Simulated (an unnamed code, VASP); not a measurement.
# AlGaP2 (generalised stacking fault on (111) (glide set) of a GaP-AlP solid solution): VASP beside the unnamed code, part 2 of 2

Aim: how closely do two programs agree when they are given the same cell, functional and k mesh? Of the first pair: The structure shown is the start of the unnamed-code relaxation below; VASP solves that cell, so the two are compared at the walk's first step.

VASP 6.6.1 and the unnamed code.

So far. Step 3 (VASP: single point, PBEsol, start cell, pair 1): The run ends at a pressure of 0.08 GPa, with forces up to 1.6 eV/Å.

## 6. VASP: single point, PBEsol, relaxed cell, pair 2

Level of this step: PBEsol; plane waves and PAW (Al, P, Ga_d) (VASP).

The same cell, functional, mesh and smearing now go to VASP, with its own data sets.

INCAR reads:

```
SYSTEM = AlGaP2
PREC = Accurate
ENCUT = 500
EDIFF = 1E-06
NELM = 120
ISMEAR = 0
SIGMA = 0.05
LREAL = Auto
ALGO = Normal
GGA = PS
NBANDS = 288
LORBIT = 11
LWAVE = .FALSE.
LCHARG = .FALSE.
ISIF = 2
LASPH = .TRUE.
GGA_COMPAT = .FALSE.
EFERMI = MIDGAP
KPAR = 2
```

POSCAR reads:

```
AlGaP2
1.0
    6.6210000000     -0.0000580000      0.1209340000
   -0.0001010000     11.7149370000     -0.0002490000
    2.0009230000     -0.0004260000     18.9029580000
Al P Ga
18 36 18
Direct
    0.5385000000      0.1662500000      0.0153500000
    0.3108400000      0.0010300000      0.1823300000
    0.5382700000      0.5002200000      0.0153100000
    0.0386200000      0.3332500000      0.0151500000
    0.5904800000      0.3327700000      0.3489200000
    0.6481600000      0.1660600000      0.6815800000
    0.1490300000      0.9992900000      0.6818300000
    0.8099900000      0.8334600000      0.1819700000
    0.3103200000      0.6655000000      0.1822800000
    0.5906900000      0.6669600000      0.3486700000
    0.3701600000      0.5000600000      0.5151900000
    0.6488700000      0.5004100000      0.6817300000
    0.8700000000      0.3331800000      0.5153000000
    0.1488600000      0.3338800000      0.6818800000
    0.9284400000      0.1666800000      0.8486300000
    0.0903300000      0.8333400000      0.3486000000
    0.3704900000      0.8331000000      0.5153800000
    0.9284500000      0.8330400000      0.8487000000
    0.4895000000      0.1677600000      0.1411500000
    0.7693900000      0.1659900000      0.3075900000
    0.9888600000      0.0008600000      0.1412600000
    0.2695000000      0.0005400000      0.3075400000
    0.5490300000      0.0004400000      0.4741100000
    0.4894500000      0.4987700000      0.1411200000
    0.7686000000      0.4998200000      0.3076800000
    0.9901000000      0.3332000000      0.1409700000
    0.2686100000      0.3330900000      0.3078800000
    0.5481700000      0.3324500000      0.4741100000
    0.0487300000      0.1659500000      0.4739700000
    0.3261900000      0.1665400000      0.6404800000
    0.6072700000      0.1663400000      0.8066500000
    0.8271900000      0.9991300000      0.6404900000
    0.1067400000      0.9998500000      0.8070200000
    0.3882000000      0.9990200000      0.9740200000
    0.4872100000      0.8332400000      0.1413200000
    0.7685100000      0.8341700000      0.3072700000
    0.9882500000      0.6655300000      0.1413600000
    0.2687100000      0.6658000000      0.3074700000
    0.5495600000      0.6665600000      0.4739200000
    0.0483600000      0.5006000000      0.4739900000
    0.3272200000      0.5007800000      0.6403800000
    0.6079900000      0.5002200000      0.8067800000
    0.8268700000      0.3331700000      0.6406600000
    0.1069900000      0.3339300000      0.8070500000
    0.3898600000      0.3332000000      0.9736600000
    0.8895300000      0.1656000000      0.9740800000
    0.0493700000      0.8334000000      0.4737700000
    0.3280700000      0.8326000000      0.6405600000
    0.6075900000      0.8331200000      0.8067000000
    0.8281000000      0.6672500000      0.6406300000
    0.1070900000      0.6661100000      0.8069800000
    0.3878600000      0.6673500000      0.9740100000
    0.8893300000      0.5008600000      0.9740000000
    0.8876900000      0.8331500000      0.9743600000
    0.8099100000      0.1671900000      0.1828000000
    0.0386100000      0.9992800000      0.0161300000
    0.5896600000      0.0004700000      0.3492300000
    0.8097800000      0.4989400000      0.1828300000
    0.3089700000      0.3332700000      0.1832300000
    0.0898600000      0.1663000000      0.3490900000
    0.3689100000      0.1660800000      0.5154400000
    0.8695400000      0.9996800000      0.5154600000
    0.4278700000      0.9994900000      0.8486100000
    0.5379000000      0.8331400000      0.0159600000
    0.0382300000      0.6670100000      0.0161400000
    0.0893200000      0.4996700000      0.3490600000
    0.4283000000      0.3335100000      0.8483000000
    0.6482700000      0.8329600000      0.6819900000
    0.8700300000      0.6672400000      0.5156800000
    0.1483400000      0.6668500000      0.6822000000
    0.4277900000      0.6666800000      0.8485500000
    0.9278900000      0.5002900000      0.8487700000
```

KPOINTS reads:

```
Automatic mesh
0
Gamma
2 1 1
0 0 0
```

PAW data sets: Al, P and Ga_d (PBE family, release 64).

Run with:

```
> mpirun -np 8 vasp_std
```

The program printed:

```text
[banner, memory and clock lines left out]
running    8 mpi-ranks, on    1 nodes
[...]
[... a notice as in an earlier step ...]

 [... a notice as in an earlier step ...]

|                                                                             |
|           W    W    AA    RRRRR   N    N  II  N    N   GGGG   !!!           |
|           W    W   A  A   R    R  NN   N  II  NN   N  G    G  !!!           |
|           W    W  A    A  R    R  N N  N  II  N N  N  G       !!!           |
|           W WW W  AAAAAA  RRRRR   N  N N  II  N  N N  G  GGG   !            |
|           WW  WW  A    A  R   R   N   NN  II  N   NN  G    G                |
|           W    W  A    A  R    R  N    N  II  N    N   GGGG   !!!           |
|                                                                             |
|     Inconsistent Bravais lattice types found for crystalline and            |
|     reciprocal lattice:                                                     |
|                                                                             |
[...]
|                                                                             |
|        The reciprocal lattice is simple monoclinic,                         |
|        whereas your k-lattice is triclinic.                                 |
|                                                                             |
|     Results are often still useful ...                                      |
|                                                                             |

 POSCAR, INCAR and KPOINTS ok, starting setup
[...]
entering main loop
       N       E                     dE             d eps       ncg     rms          rms(c)
DAV:   1     0.502319144622E+04    0.50232E+04   -0.16840E+05  1152   0.188E+03
DAV:   2     0.776168404729E+03   -0.42470E+04   -0.41105E+04  1232   0.524E+02
DAV:   3    -0.261951903073E+03   -0.10381E+04   -0.95994E+03  1472   0.197E+02
DAV:   4    -0.378163461640E+03   -0.11621E+03   -0.11389E+03  1488   0.610E+01
[...]
DAV:  16    -0.373477400696E+03   -0.14706E-05   -0.29861E-05  1176   0.487E-02    0.611E-03
DAV:  17    -0.373477401931E+03   -0.12348E-05   -0.11463E-05  1080   0.142E-02    0.352E-03
DAV:  18    -0.373477402106E+03   -0.17470E-06   -0.19886E-06   880   0.872E-03
   1 F= -.37347740E+03 E0= -.37347740E+03  d E =-.105854E-81
```

Parts of OUTCAR (step 6):

```text
 POSITION                                       TOTAL-FORCE (eV/Angst)
 -----------------------------------------------------------------------------------
      3.59611      1.94757      0.35524         0.001763      0.000111      0.002317
      2.42290      0.01197      3.48417        -0.002119      0.002795      0.001082
      3.59447      5.86001      0.35437        -0.002851     -0.000428      0.003472
      0.28598      3.90399      0.29097         0.002471     -0.001181      0.001090
      4.60770      3.89820      6.66695         0.003916     -0.000331      0.002487
      5.65524      1.94505     12.96222         0.000460      0.001049     -0.004766
      2.35092     11.70632     12.90638         0.002310      0.000672     -0.002339
      5.72697      9.76381      3.53752        -0.001410     -0.000793     -0.001707
      2.41929      7.79619      3.48299        -0.001383     -0.000405      0.001490
      4.60855      7.81321      6.66216         0.005664      0.001817      0.002303
      3.48163      5.85793      9.78326        -0.003288      0.003206      0.002026
      5.66021      5.86194     12.96506        -0.000399      0.000225     -0.006142
      6.79131      3.90291      9.84582        -0.005507      0.000039      0.002916
      2.34996      3.91108     12.90747         0.000768      0.001092     -0.004112
[...]
-----------------------------------------------------------------------------------
    total drift:                                0.015254     -0.014429     -0.012197

  FREE ENERGIE OF THE ION-ELECTRON SYSTEM (eV)
  ---------------------------------------------------
  free  energy   TOTEN  =      -373.4774021059 eV

  energy  without entropy=     -373.4774021059  energy(sigma->0) =     -373.47740211
```

The run ends at a pressure of -0.02 GPa, with forces up to 0.020 eV/Å.

## 7. Side by side

What differs besides the data sets and the points named for the pairs above, as far as they apply: the unnamed code takes its cutoff from its data sets, VASP runs at 500 eV. Total energies have different zeros and are not compared.

Both answers:

```
              quantity  unnamed  VASP  difference
        pressure (GPa)    0.00  -0.02       +0.02
gap on the k mesh (eV)   1.362  1.361      +0.001
```

The largest component of a force difference here is 17 meV/Å. A gap on the mesh is an upper bound, since the band edges may lie between its points.

## 8. What came out

| Item | Value |
| --- | --- |
| r.m.s. force difference (single point, PBEsol, start cell, pair 1) | 1.8 % of the r.m.s. force |
| difference in gap on the k mesh (single point, PBEsol, relaxed cell, pair 2) | 0.0012 eV |

What this shows: The r.m.s. force difference is 1.8 % of the r.m.s. force (single point, PBEsol, start cell, pair 1), within the 3 % picked in this series as the mark of a large difference. Such differences can come from data sets, numerical settings and the points named under the comparisons, not from the functional's error against experiment.

[Lines on the potential files, build, host, timing and source positions are cut from VASP's logs without a mark.]

[Logs are printed without paths, hosts, clocks, repeated set-up lines and the standing remarks that a program may print on its own settings, such as how far it seeks lower states.]

[Hosts, paths, dates, database ids (printed as entryN), source tags and the programs' standing remarks are cut or masked in the printed files.]

[VASP runs that did not converge can be left out without a line of their own.]
